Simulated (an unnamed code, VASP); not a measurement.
# SiC (wurtzite SiC, size series): VASP beside the unnamed code, part 3 of 3

One calculation is typed for both programs; each brings its own data sets. How far apart do they land? Of the first pair: The structure shown is the start of the unnamed-code relaxation below; VASP solves that cell, so the two are compared at the walk's first step.

VASP 6.6.1 and the unnamed code.

So far. Step 8 (VASP: single point, r2SCAN, pair 3): The run ends at a pressure of 0.17 GPa, with forces up to 0.0054 eV/Å.

### Step 9. The unnamed code: single point, r2SCAN, pair 3

Level of this step: the unnamed code beside VASP: Kohn-Sham DFT, plane waves, r2SCAN (unnamed code).

The same cell, functional, mesh and smearing now go to the unnamed code, which takes its cutoff from its data sets.

The cell is taken from a series of runs on this material, whose earlier steps may have relaxed, scaled, displaced or heated it; both programs get it as it stands.

File input.yaml:

```yaml
crystal:
  lattice:
    - [9.228, 0.0, 0.0]
    - [-4.614, 7.99168, 0.0]
    - [0.0, 0.0, 10.096]
  atoms:
    - { symbol: Si, position: [1.0, 1.0, 0.00064] }
    - { symbol: C, position: [0.11111, 0.22222, 0.06186] }
    - { symbol: Si, position: [0.11111, 0.22222, 0.25064] }
    - { symbol: C, position: [1.0, 1.0, 0.31186] }
    - { symbol: Si, position: [1.0, 1.0, 0.50064] }
    - { symbol: C, position: [0.11111, 0.22222, 0.56186] }
    - { symbol: Si, position: [0.11111, 0.22222, 0.75064] }
    - { symbol: C, position: [1.0, 1.0, 0.81186] }
    - { symbol: Si, position: [1.0, 0.33333, 0.00064] }
    - { symbol: C, position: [0.11111, 0.55556, 0.06186] }
    - { symbol: Si, position: [0.11111, 0.55556, 0.25064] }
    - { symbol: C, position: [1.0, 0.33333, 0.31186] }
    - { symbol: Si, position: [1.0, 0.33333, 0.50064] }
    - { symbol: C, position: [0.11111, 0.55556, 0.56186] }
    - { symbol: Si, position: [0.11111, 0.55556, 0.75064] }
    - { symbol: C, position: [1.0, 0.33333, 0.81186] }
    - { symbol: Si, position: [1.0, 0.66667, 0.00064] }
    - { symbol: C, position: [0.11111, 0.88889, 0.06186] }
    - { symbol: Si, position: [0.11111, 0.88889, 0.25064] }
    - { symbol: C, position: [1.0, 0.66667, 0.31186] }
    - { symbol: Si, position: [1.0, 0.66667, 0.50064] }
    - { symbol: C, position: [0.11111, 0.88889, 0.56186] }
    - { symbol: Si, position: [0.11111, 0.88889, 0.75064] }
    - { symbol: C, position: [1.0, 0.66667, 0.81186] }
    - { symbol: Si, position: [0.33333, 1.0, 0.00064] }
    - { symbol: C, position: [0.44444, 0.22222, 0.06186] }
    - { symbol: Si, position: [0.44444, 0.22222, 0.25064] }
    - { symbol: C, position: [0.33333, 1.0, 0.31186] }
    - { symbol: Si, position: [0.33333, 1.0, 0.50064] }
    - { symbol: C, position: [0.44444, 0.22222, 0.56186] }
    - { symbol: Si, position: [0.44444, 0.22222, 0.75064] }
    - { symbol: C, position: [0.33333, 1.0, 0.81186] }
    - { symbol: Si, position: [0.33333, 0.33333, 0.00064] }
    - { symbol: C, position: [0.44444, 0.55556, 0.06186] }
    - { symbol: Si, position: [0.44444, 0.55556, 0.25064] }
    - { symbol: C, position: [0.33333, 0.33333, 0.31186] }
    - { symbol: Si, position: [0.33333, 0.33333, 0.50064] }
    - { symbol: C, position: [0.44444, 0.55556, 0.56186] }
    - { symbol: Si, position: [0.44444, 0.55556, 0.75064] }
    - { symbol: C, position: [0.33333, 0.33333, 0.81186] }
    - { symbol: Si, position: [0.33333, 0.66667, 0.00064] }
    - { symbol: C, position: [0.44444, 0.88889, 0.06186] }
    - { symbol: Si, position: [0.44444, 0.88889, 0.25064] }
    - { symbol: C, position: [0.33333, 0.66667, 0.31186] }
    - { symbol: Si, position: [0.33333, 0.66667, 0.50064] }
    - { symbol: C, position: [0.44444, 0.88889, 0.56186] }
    - { symbol: Si, position: [0.44444, 0.88889, 0.75064] }
    - { symbol: C, position: [0.33333, 0.66667, 0.81186] }
    - { symbol: Si, position: [0.66667, 1.0, 0.00064] }
    - { symbol: C, position: [0.77778, 0.22222, 0.06186] }
    - { symbol: Si, position: [0.77778, 0.22222, 0.25064] }
    - { symbol: C, position: [0.66667, 1.0, 0.31186] }
    - { symbol: Si, position: [0.66667, 1.0, 0.50064] }
    - { symbol: C, position: [0.77778, 0.22222, 0.56186] }
    - { symbol: Si, position: [0.77778, 0.22222, 0.75064] }
    - { symbol: C, position: [0.66667, 1.0, 0.81186] }
    - { symbol: Si, position: [0.66667, 0.33333, 0.00064] }
    - { symbol: C, position: [0.77778, 0.55556, 0.06186] }
    - { symbol: Si, position: [0.77778, 0.55556, 0.25064] }
    - { symbol: C, position: [0.66667, 0.33333, 0.31186] }
    - { symbol: Si, position: [0.66667, 0.33333, 0.50064] }
    - { symbol: C, position: [0.77778, 0.55556, 0.56186] }
    - { symbol: Si, position: [0.77778, 0.55556, 0.75064] }
    - { symbol: C, position: [0.66667, 0.33333, 0.81186] }
    - { symbol: Si, position: [0.66667, 0.66667, 0.00064] }
    - { symbol: C, position: [0.77778, 0.88889, 0.06186] }
    - { symbol: Si, position: [0.77778, 0.88889, 0.25064] }
    - { symbol: C, position: [0.66667, 0.66667, 0.31186] }
    - { symbol: Si, position: [0.66667, 0.66667, 0.50064] }
    - { symbol: C, position: [0.77778, 0.88889, 0.56186] }
    - { symbol: Si, position: [0.77778, 0.88889, 0.75064] }
    - { symbol: C, position: [0.66667, 0.66667, 0.81186] }
kpoints:
  mp_grid: { grid: [1, 1, 1] }
hamiltonian:
  xc: r2scan
scf:
  occupations: { method: fermi_dirac, width: 0.025 }
output:
  forces: true
  stress: true
  populations: true
  dos:
    method: { smearing: { sigma: 0.15 } }
    de: 0.1
    projected: { site_lists: { C: [C], Si: [Si] } }
  eigenvalues: true
  write_density: true
  write_potential: true
  volumetric_format: npy
```

On the command line:

```
$ dft run input.yaml --threads 4 --pin off --max-ram 8192MiB --backend cpu --events-out ev --progress --plain --runs-dir out
```

Log:

```text
[...]
SCF converged after 7 iterations
Free energy (F): -32078.872828 eV
[...]
Internal energy: -32078.872828 eV  (E = F + TS)
E sigma→0 (E₀):  -32078.872828 eV
Fermi energy:    10.893237 eV
[...]
--- Forces (eV/Å), atoms counted from 1 ---
  atom   1  Si    -0.00000000     0.00000000     0.00447729
[...]
--- Band table (eV) ---
[...]
--- Löwdin populations: 72 sites ---
  site symbol       q [e]
     0     Si      2.8537
     1      C      5.0602
     2     Si      2.8537
     3      C      5.0602
     4     Si      2.8537
     5      C      5.0602
     6     Si      2.8537
     7      C      5.0602
[...]
68     Si      2.8537
    69      C      5.0602
    70     Si      2.8537
    71      C      5.0602
  spilling = 0.010757 (of n_electrons = 288.000000)
[key lines of the parts left out:]
P = ⅓ Tr σ = 0.5878 GPa (5.878 kbar)
```

The job ended after 19 s (4 threads of Arm Neoverse V1, shared host; peak memory 2.1 GiB).

### Step 10. Comparison

The two programs side by side:

| quantity | unnamed code | VASP | difference |
| --- | --- | --- | --- |
| pressure (GPa) | 0.59 | 0.17 | +0.41 |
| gap on the k mesh (eV) | 2.649 | 2.658 | -0.009 |

A gap on the mesh is an upper bound, since the band edges may lie between its points.

### Step 11. Summary of results

| Quantity | Value |
| --- | --- |
| r.m.s. force difference (single point, r2SCAN, start cell, pair 1) | 0.43 meV/Å |
| r.m.s. force difference (single point, r2SCAN, pair 2) | 0.24 meV/Å |
| difference in gap on the k mesh (single point, r2SCAN, pair 3) | -0.0089 eV |

What this shows: The difference in gap on the k mesh is -0.0089 eV (single point, r2SCAN, pair 3), within the 0.08 eV picked in this series as the mark of a large difference. 1 further pair of this series is not shown here. Such differences can come from data sets, numerical settings and the points named under the comparisons, not from the functional's error against experiment.

[Lines on the potential files, build, host, timing and source positions are cut from VASP's logs without a mark.]

[Logs are printed without paths, hosts, clocks, repeated set-up lines and the standing remarks that a program may print on its own settings, such as how far it seeks lower states.]

[Hosts, paths, dates, database ids (printed as entryN), source tags and the programs' standing remarks are cut or masked in the printed files.]

[VASP runs that did not converge can be left out without a line of their own.]
